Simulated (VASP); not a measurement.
Input of a VASP 6.6.1 run:

File INCAR:

```
PREC = Accurate ; ENCUT = 520
EDIFF = 1E-6 ; ISMEAR = -1
SIGMA = 0.1 ; LREAL = Auto
LASPH = True ; NELM = 100
ALGO = Fast ; ISIF = 2
LWAVE = False ; LCHARG = False
GGA = RE ; NBANDS = 103
```

Contents of KPOINTS:

```
Automatic mesh
0
Gamma
  3 3 2
  0 0 0.5
```

POSCAR

```
GaAgMo3AuSe2
1.0
    5.5453600000     -0.0090410000     -0.0002370000
   -0.0107780000      6.7705820000     -0.0238650000
   -0.0003940000     -0.0332560000      9.3295780000
Mo Au Ag Ga Se
6 2 2 2 4
Direct
    0.5236360000      0.9150070000      0.0430520000
    0.0261350000      0.9611270000      0.2563280000
    0.5210370000      0.2120120000      0.2573330000
    0.0183510000      0.1747180000      0.0637860000
    0.2553580000      0.6369890000      0.1334230000
    0.8280990000      0.5203940000      0.1474840000
    0.0311280000      0.3174890000      0.3555990000
    0.5325920000      0.8173440000      0.3744920000
    0.9206400000      0.8621470000      0.9238980000
    0.3920740000      0.8305080000      0.6213330000
    0.3429280000      0.3383420000      0.9005950000
    0.8530620000      0.3402080000      0.6555590000
    0.1606180000      0.1003520000      0.7882230000
    0.1286790000      0.5784880000      0.5007450000
    0.5710180000      0.5187390000      0.7492060000
    0.6566580000      0.0705100000      0.5318680000
```

Potentials or basis: VASP PAW PBE potentials, release 64 (Mo_sv, Au, Ag, Ga_d, Se).

The run is started by

```console
$ cat potpaw_PBE.64/Mo_sv/POTCAR potpaw_PBE.64/Au/POTCAR potpaw_PBE.64/Ag/POTCAR potpaw_PBE.64/Ga_d/POTCAR potpaw_PBE.64/Se/POTCAR > POTCAR
$ mpirun -np 1 vasp_std > vasp.out
```

(1) Estimate the largest force.

(2) Predict the band gap on the k mesh.

(3) What does it give for the pressure?

Answers

(1) 6.025 eV/Å.

(2) 0.05 eV, indirect (least direct gap 0.10 eV).

(3) 4.5 GPa.

Caveat: the PAW data sets were made with another functional, which shifts forces and pressure a little; spin-orbit coupling is left out, which moves the levels of the heavy elements.

The revPBE single point behind this (16 atoms in its input) needed 15 min (wall time) on one MPI rank of Intel Xeon Platinum 8488C (Sapphire Rapids). The host was shared, so the time is rough.
